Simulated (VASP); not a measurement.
# The (0 0 1) face of NbP2: relaxation and electronic structure, part 2 of 5

Aim: model the (0 0 1) face of NbP2 by a slab and find how far its highest filled level lies below the vacuum. The start is a computed cell from the Materials Project.

VASP 6.6.1, plane waves and PAW; the level of theory is named at each step.

So far. Step 2 (The bulk reference): Energy at zero smearing: -49.26032 eV.

## Step 4: Going on with the relaxation

Level of this step: PBEsol; plane waves and PAW (P, Nb_pv) (VASP).

The relaxation goes on from where it stopped.

Contents of INCAR:

```
SYSTEM = NbP2
PREC = Normal
ENCUT = 300
EDIFF = 1E-05
NELM = 120
ISMEAR = 0
SIGMA = 0.05
LREAL = .FALSE.
ALGO = Fast
GGA = PS
NBANDS = 54
LORBIT = 11
LWAVE = .FALSE.
LCHARG = .FALSE.
KPAR = 2
IBRION = 1
NSW = 40
ISIF = 2
EDIFFG = -0.03
POTIM = 0.3
MAXMIX = 40
IDIPOL = 3
LDIPOL = .TRUE.
DIPOL = 0.5 0.5 0.499
```

Contents of POSCAR:

```
NbP2
1.0
    3.3037299192      0.0000000000      0.0000000000
   -1.6518649596      4.4440017392      0.0000000000
    0.0000000000      0.0000000000     26.4414266875
P Nb
8 4
Selective dynamics
Direct
    0.3288900900      0.6577801800      0.2836458100  F F F
    0.0854034500      0.1708069100      0.2968660800  F F F
    0.7762018200      0.5524036400      0.3908260100  F F F
    0.0523852700      0.1047705400      0.4401600300  F F F
    0.7598323094      0.5196646088      0.5332189780  T T T
    0.5110231414      0.0220462827      0.5444980394  T T T
    0.2060665987      0.4121331874      0.6220507118  T T T
    0.3790889891      0.7581779881      0.6969281839  T T T
    0.4908017300      0.9816034600      0.3651060000  F F F
    0.3377853600      0.6755707200      0.4658800400  F F F
    0.9300661061      0.8601322121      0.6143533950  T T T
    0.6556829536      0.3113658973      0.6876709776  T T T
```

Contents of KPOINTS:

```
Automatic mesh
0
Gamma
5 5 1
0 0 0
```

The projector-augmented-wave data sets are P and Nb_pv (PBE family, release 64).

The run is started by

```sh
> mpirun -np 2 vasp_std
```

Output:

```text
[... set-up lines as in an earlier step ...]
 entering main loop
       N       E                     dE             d eps       ncg     rms          rms(c)
DAV:   1     0.562571591808E+03    0.56257E+03   -0.30304E+04  1156   0.903E+02
DAV:   2    -0.495794156724E+02   -0.61215E+03   -0.59266E+03  1362   0.439E+02
DAV:   3    -0.980755859703E+02   -0.48496E+02   -0.47189E+02  1520   0.113E+02
DAV:   4    -0.996984264767E+02   -0.16228E+01   -0.15939E+01  1576   0.212E+01
DAV:   5    -0.997599498234E+02   -0.61523E-01   -0.60915E-01  1560   0.350E+00    0.475E+01
RMM:   6    -0.109891201710E+03   -0.10131E+02   -0.31151E+01  1259   0.235E+01    0.196E+01
RMM:   7    -0.375095461583E+03   -0.26520E+03   -0.27514E+02  1496   0.723E+01    0.547E+01
RMM:   8    -0.233816197212E+03    0.14128E+03   -0.95374E+01  1450   0.409E+01    0.248E+01
RMM:   9    -0.106564804937E+03    0.12725E+03   -0.16052E+01  1219   0.164E+01    0.154E+01
RMM:  10    -0.100506154688E+03    0.60587E+01   -0.84123E+00  1298   0.818E+00    0.110E+01
RMM:  11    -0.958791905063E+02    0.46270E+01   -0.62751E+00  1309   0.699E+00    0.616E+00
RMM:  12    -0.949929913861E+02    0.88620E+00   -0.21536E+00  1376   0.404E+00    0.413E+00
RMM:  13    -0.947132701674E+02    0.27972E+00   -0.64175E-01  1362   0.221E+00    0.295E+00
RMM:  14    -0.946551109691E+02    0.58159E-01   -0.25961E-01  1316   0.158E+00    0.235E+00
RMM:  15    -0.945342772848E+02    0.12083E+00   -0.17673E-01  1335   0.119E+00    0.135E+00
RMM:  16    -0.944879379289E+02    0.46339E-01   -0.12594E-01  1341   0.906E-01    0.623E-01
RMM:  17    -0.945018980753E+02   -0.13960E-01   -0.42576E-02  1422   0.498E-01    0.682E-01
RMM:  18    -0.945243725792E+02   -0.22475E-01   -0.61997E-02  1286   0.535E-01    0.842E-01
RMM:  19    -0.945113835903E+02    0.12989E-01   -0.12914E-02  1325   0.309E-01    0.661E-01
RMM:  20    -0.944947318710E+02    0.16652E-01   -0.83564E-03  1233   0.308E-01    0.164E-01
RMM:  21    -0.944968086968E+02   -0.20768E-02   -0.27311E-03  1237   0.145E-01    0.295E-01
RMM:  22    -0.944954508321E+02    0.13579E-02   -0.24663E-03  1305   0.137E-01    0.176E-01
RMM:  23    -0.944948973073E+02    0.55352E-03   -0.93516E-04  1147   0.744E-02    0.958E-02
RMM:  24    -0.944947213507E+02    0.17596E-03   -0.30355E-04   958   0.547E-02    0.291E-02
RMM:  25    -0.944947952767E+02   -0.73926E-04   -0.21722E-04   937   0.375E-02    0.358E-02
RMM:  26    -0.944948066585E+02   -0.11382E-04   -0.84725E-05   760   0.327E-02    0.175E-02
RMM:  27    -0.944948644669E+02   -0.57808E-04   -0.52696E-05   717   0.235E-02    0.276E-02
RMM:  28    -0.944948937977E+02   -0.29331E-04   -0.30465E-05   676   0.240E-02    0.118E-02
RMM:  29    -0.944949257865E+02   -0.31989E-04   -0.21461E-05   657   0.180E-02    0.877E-03
RMM:  30    -0.944949563185E+02   -0.30532E-04   -0.15508E-05   647   0.191E-02    0.772E-03
RMM:  31    -0.944949745182E+02   -0.18200E-04   -0.10608E-05   588   0.151E-02    0.597E-03
RMM:  32    -0.944949842084E+02   -0.96902E-05   -0.51356E-06   568   0.156E-02
   1 F= -.94494984E+02 E0= -.94490231E+02  d E =-.944950E+02
 BRION: g(F)=  0.101E-01 g(S)=  0.000E+00
 bond charge predicted
       N       E                     dE             d eps       ncg     rms          rms(c)
DAV:   1    -0.944995713520E+02   -0.45968E-02   -0.27532E-01  1274   0.290E+00    0.268E-01
RMM:   2    -0.945042538628E+02   -0.46825E-02   -0.35461E-02  1320   0.965E-01    0.315E-01
RMM:   3    -0.945104871294E+02   -0.62333E-02   -0.87013E-03  1329   0.373E-01    0.478E-01
RMM:   4    -0.945043829151E+02    0.61042E-02   -0.10621E-03  1214   0.193E-01    0.229E-01
RMM:   5    -0.945034540964E+02    0.92882E-03   -0.53519E-04  1142   0.761E-02    0.127E-01
RMM:   6    -0.945032356430E+02    0.21845E-03   -0.29398E-04  1119   0.691E-02    0.575E-02
RMM:   7    -0.945032399853E+02   -0.43423E-05   -0.13435E-04   996   0.443E-02    0.415E-02
RMM:   8    -0.945032367683E+02    0.32170E-05   -0.55823E-05   846   0.445E-02
   2 F= -.94503237E+02 E0= -.94498227E+02  d E =-.825256E-02
[... from here on, the cycles between the ionic steps are left out ...]
   3 F= -.94510361E+02 E0= -.94505310E+02  d E =-.712455E-02
   4 F= -.94518669E+02 E0= -.94513774E+02  d E =-.830765E-02
   5 F= -.94524482E+02 E0= -.94519763E+02  d E =-.581268E-02
   6 F= -.94528491E+02 E0= -.94523909E+02  d E =-.400889E-02
   7 F= -.94531477E+02 E0= -.94526983E+02  d E =-.298616E-02
   8 F= -.94533174E+02 E0= -.94528702E+02  d E =-.169701E-02
   9 F= -.94541365E+02 E0= -.94537031E+02  d E =-.819101E-02
  10 F= -.94547653E+02 E0= -.94543436E+02  d E =-.628863E-02
  11 F= -.94561455E+02 E0= -.94557576E+02  d E =-.138018E-01
  12 F= -.94563884E+02 E0= -.94560118E+02  d E =-.242838E-02
 BRION: g(F)=  0.150E-03 g(S)=  0.000E+00
 BRIONS problems: POTIM should be increased
 retain N=  1 mean eig=22.05
 eig:  22.053
 bond charge predicted
       N       E                     dE             d eps       ncg     rms          rms(c)
DAV:   1    -0.945327324235E+02    0.31146E-01   -0.23315E+00  1100   0.944E+00    0.594E-01
RMM:   2    -0.945570980224E+02   -0.24366E-01   -0.29860E-01  1301   0.251E+00    0.242E-01
RMM:   3    -0.945646414891E+02   -0.75435E-02   -0.64406E-02  1231   0.103E+00    0.824E-02
RMM:   4    -0.945651896433E+02   -0.54815E-03   -0.45110E-03  1284   0.339E-01    0.772E-02
RMM:   5    -0.945652669102E+02   -0.77267E-04   -0.12027E-03  1219   0.129E-01    0.561E-02
RMM:   6    -0.945652842028E+02   -0.17293E-04   -0.32187E-04  1065   0.685E-02    0.367E-02
RMM:   7    -0.945652921547E+02   -0.79519E-05   -0.96912E-05   853   0.438E-02
  13 F= -.94565292E+02 E0= -.94561617E+02  d E =-.140865E-02
 BRION: g(F)=  0.672E-04 g(S)=  0.000E+00
 BRIONS problems: POTIM should be increased
 retain N=  1 mean eig=49.94
 eig:  49.940
 reached required accuracy - stopping structural energy minimisation
```

Run time: 2.1 min. Hardware: 2 MPI ranks of Intel Xeon 6975P-C (Granite Rapids), shared host; peak memory 0.43 GiB; 4.2 min of CPU time.

Parts of OUTCAR (step 4):

```text
The static configuration has the point symmetry C_1h.

 Found      9 irreducible k-points:

   NELECT =      84.0000    total number of electrons

 dipolmoment           0.000000      0.000000     -0.139705 electrons x Angstroem

 E-fermi :   1.2542

 k-point     1 :       0.0000    0.0000    0.0000
  band No.  band energies     occupation
    ...
     37      -0.0412      2.00000
     38       0.2603      2.00000
     39       0.3617      2.00000
     40       0.5973      2.00000
     41       0.7373      2.00000
     42       1.2979      0.21650
     43       1.4604      0.00000
     44       1.6881      0.00000
     45       2.1630      0.00000
     46       2.6588      0.00000
    ...

 k-point     2 :       0.2000    0.0000    0.0000
  band No.  band energies     occupation
    ...
     38      -0.4337      2.00000
     39       0.1054      2.00000
     40       0.4643      2.00000
     41       0.7296      2.00000
     42       0.8213      2.00000
     43       1.2827      0.42069
     44       1.3109      0.10894
     45       2.0361      0.00000
     46       2.5175      0.00000
     47       2.6396      0.00000
    ...

  Total       -6.3764775     -8.0982075     -1.7412249      0.0000000     -0.1874938      0.0000000
  in kB      -26.3164784    -33.4222621     -7.1862416      0.0000000     -0.7738091      0.0000000
  external PRESSURE =     -22.3083274 kB  Pullay stress =       0.0000000 kB

 POSITION                                       TOTAL-FORCE (eV/Angst)
 -----------------------------------------------------------------------------------
      0.00000      2.92318      7.50000        -0.000000      0.556909     -0.697285
     -0.00000      0.75907      7.84956        -0.000000     -0.675390      1.056812
      1.65186      2.45488     10.33400         0.000000     -0.160224      0.062265
      0.00000      0.46560     11.63846        -0.000000      0.181959      0.026455
      1.65186      2.16019     14.08105        -0.000000      0.018390      0.013153
      1.65186     -0.03726     14.44500        -0.000000      0.007933      0.013174
      0.00000      1.69198     16.44183        -0.000000     -0.012472     -0.016653
     -0.00000      3.13868     18.46429        -0.000000     -0.020194     -0.011894
      0.00000      4.36225      9.65392         0.000000      0.159683     -0.183742
     -0.00000      3.00224     12.31853        -0.000000     -0.032581     -0.257876
      1.65186      3.67798     16.26799        -0.000000     -0.008074      0.009290
      1.65186      1.17206     18.19316        -0.000000     -0.015940     -0.013698
 -----------------------------------------------------------------------------------
    total drift:                               -0.000435      0.013944     -0.001756

  FREE ENERGIE OF THE ION-ELECTRON SYSTEM (eV)
  ---------------------------------------------------
  free  energy   TOTEN  =       -94.5652921547 eV

  energy  without entropy=      -94.5579421899  energy(sigma->0) =      -94.56161717

 reached required accuracy - stopping structural energy minimisation

 vacuum level on the upper side and lower side of the slab         5.165         6.904

 total charge
# of ion       s       p       d       tot
------------------------------------------
    1        1.119   1.261   0.000   2.380
    2        1.075   1.356   0.000   2.431
    3        1.046   1.410   0.000   2.456
    4        1.040   1.418   0.000   2.458
    5        1.048   1.400   0.000   2.447
    6        1.042   1.424   0.000   2.466
    7        1.039   1.460   0.000   2.499
    8        1.048   1.405   0.000   2.453
    9        0.347   6.389   3.099   9.835
   10        0.348   6.404   3.139   9.891
   11        0.325   6.375   3.162   9.862
   12        0.322   6.320   3.177   9.819
--------------------------------------------------
tot          9.799  36.620  12.577  58.997

[... 8 parts as in an earlier step ...]

[... 5 further parts left out ...]
```

CONTCAR:

```
NbP2
   1.00000000000000
     3.3037299191999998    0.0000000000000000    0.0000000000000000
    -1.6518649595999999    4.4440017392000000    0.0000000000000000
     0.0000000000000000    0.0000000000000000   26.4414266875000017
  P               Nb
     8     4
Selective dynamics
Direct
     0.3288900900000016    0.6577801800000032    0.2836458100000030   F   F   F
     0.0854034500000012    0.1708069100000031    0.2968660800000009   F   F   F
     0.7762018199999972    0.5524036400000014    0.3908260099999978   F   F   F
     0.0523852700000020    0.1047705399999970    0.4401600300000013   F   F   F
     0.7430454398795354    0.4860908697590810    0.5325372689310186   T   T   T
     0.4958076185297845   -0.0083847630404349    0.5463017692492703   T   T   T
     0.1903671895769139    0.3807343691538341    0.6218209128063976   T   T   T
     0.3531370753300894    0.7062741605601849    0.6983089732603727   T   T   T
     0.4908017300000012    0.9816034600000023    0.3651059999999973   F   F   F
     0.3377853599999980    0.6755707200000032    0.4658800400000018   F   F   F
     0.9138139460036773    0.8276278919073491    0.6152461228021856   T   T   T
     0.6318697141579946    0.2637394184159931    0.6880550440477602   T   T   T
```

The run keeps the 2 symmetry operations of its start, so it cannot find a distortion of lower symmetry.

The steps of the relaxation:

```csv
step,energy less that of the first step (eV),largest force (eV/Å)
1,0.0000,0.3293
2,-0.0083,0.2580
3,-0.0154,0.1883
4,-0.0237,0.1216
5,-0.0295,0.1141
6,-0.0335,0.0942
7,-0.0365,0.0959
8,-0.0382,0.0907
9,-0.0464,0.0880
10,-0.0527,0.0818
11,-0.0665,0.0543
12,-0.0689,0.0349
13,-0.0703,0.0234
```

The atoms that moved most (Å):

```csv
atom,dx,dy,dz,length
P8,0.000,-0.231,0.037,0.234
Nb12,0.000,-0.212,0.010,0.212
P5,0.000,-0.149,-0.018,0.150
Nb11,0.000,-0.144,0.024,0.146
P6,0.000,-0.135,0.048,0.143
P7,0.000,-0.140,-0.006,0.140
```

Final coordinates:

```
P Nb
1.0
     3.30373    0.00000    0.00000
    -1.65186    4.44400    0.00000
     0.00000    0.00000   26.44143
P Nb
8 4
Direct
  0.32889 0.65778 0.28365
  0.08540 0.17081 0.29687
  0.77620 0.55240 0.39083
  0.05239 0.10477 0.44016
  0.74305 0.48609 0.53254
  0.49581 0.99162 0.54630
  0.19037 0.38073 0.62182
  0.35314 0.70627 0.69831
  0.49080 0.98160 0.36511
  0.33779 0.67557 0.46588
  0.91381 0.82763 0.61525
  0.63187 0.26374 0.68806
```

This step gave:

```yaml
electronic_cycles: 131
electrons: 84
free_energy_toten: -94.5653 eV
energy_at_zero_smearing: -94.5616 eV
fermi_energy: 1.254 eV
labelled_metallic_from_the_levels_on_this_mesh: yes
dipole_moment: 0, 0, -0.1397 e·Å
```

The run ended after 13 ionic steps, 0.070 eV below its first step, once the forces on the free atoms met EDIFFG = -0.03.

Only the dipole across the slab is computed (IDIPOL = 3); zeros along the plane are no results.

VASP counts the dipole in electrons times Å, so a positive number points the physical dipole along −c.

(Part 2 of 5 ends here.)

[Lines on the potential files, build, host, timing and source positions are cut from VASP's logs without a mark.]

[Logs are printed without paths, hosts, clocks, repeated set-up lines and the standing remarks that a program may print on its own settings, such as how far it seeks lower states.]

[Hosts, paths, dates, database ids (printed as entryN), source tags and the programs' standing remarks are cut or masked in the printed files.]

[In band tables of VASP the shares of atoms and orbitals are scaled to a sum of 1 inside the atoms' spheres.]

[Runs that stopped without an error message from VASP are left out.]
